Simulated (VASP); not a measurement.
VASP runs on AgW₂ (space group I4/mmm) share one base input (PBE GGA, plane waves, VASP's PBE PAW potentials (set 64)) and change the settings named in each case.

**KPOINTS**
```
Automatic
0
Gamma
 7 7 7
```

### INCAR
```
SYSTEM = AgW2
PREC = Accurate; ENCUT = 300; LREAL = .FALSE.
LASPH = .TRUE.
EDIFF = 1E-6; NELM = 100; ALGO = Normal
LMAXMIX = 6
ISMEAR = -1; SIGMA = 0.1
GGA = PE
ISIF = 2
LWAVE = .FALSE.; LCHARG = .FALSE.
```

POSCAR:
```
AgW2
4.906530
 -0.3537642692   0.3537642692   0.8658530570
  0.3537642692  -0.3537642692   0.8658530570
  0.3537642692   0.3537642692  -0.8658530570
Ag W
1 2
Cartesian
  0.0000000000   0.0000000000   0.0000000000
 -0.0000000000   0.0000000000   0.5806410601
 -0.0000000000   0.0000000000   1.1510650540
```

POTCAR, in this order: Ag W_sv (PBE.64 set). Program: vasp_std.

```csv
change,E(σ→0) (eV/atom),pressure (GPa),largest force (eV/Å),−TS (eV)
base run,-8.7434,-6.28,1.366,-0.1221
GGA = PS,-9.4965,…,…,…
"GGA_COMPAT = .FALSE., LNONCOLLINEAR = .TRUE., LSORBIT = .TRUE., MAGMOM = 0.0 0.0 0.0 0.0 0.0 0.0 0.0 0.0 0.0, program vasp_ncl",-9.3150,…,…,…
KPOINTS 4×4×4 Γ-centred mesh,-8.7414,-6.30,1.501,-0.1402
```

Question: Some entries are withheld; supply them.

Answer: 
- GGA = PS, pressure (GPa): -13.86
- GGA = PS, largest force (eV/Å): 1.331
- GGA = PS, −TS (eV): -0.1225
- GGA_COMPAT = .FALSE., LNONCOLLINEAR = .TRUE., LSORBIT = .TRUE., MAGMOM = 0.0 0.0 0.0 0.0 0.0 0.0 0.0 0.0 0.0, program vasp_ncl, pressure (GPa): -5.50
- GGA_COMPAT = .FALSE., LNONCOLLINEAR = .TRUE., LSORBIT = .TRUE., MAGMOM = 0.0 0.0 0.0 0.0 0.0 0.0 0.0 0.0 0.0, program vasp_ncl, largest force (eV/Å): 1.330
- GGA_COMPAT = .FALSE., LNONCOLLINEAR = .TRUE., LSORBIT = .TRUE., MAGMOM = 0.0 0.0 0.0 0.0 0.0 0.0 0.0 0.0 0.0, program vasp_ncl, −TS (eV): -0.1228

Energies of different potentials or functionals have different zeros.  Unless said otherwise, spin-orbit coupling is left out, though it shifts the bands of the heavy elements here. At 300 eV the pressure can carry a Pulay error.

Left out are runs that ran out of time, are held back, or changed the cell or the kind of run, fixed moments of cells without a moment, rows past the twelfth, gaps on odd meshes, pressures of charged cells and columns that move by less than the noise.

The structure was generated: AgW2 was put into an ordered model structure, which need not be its known phase. The cell was not relaxed at this level, forces remain on its atoms, its lattice was scaled by up to 2.5 %.
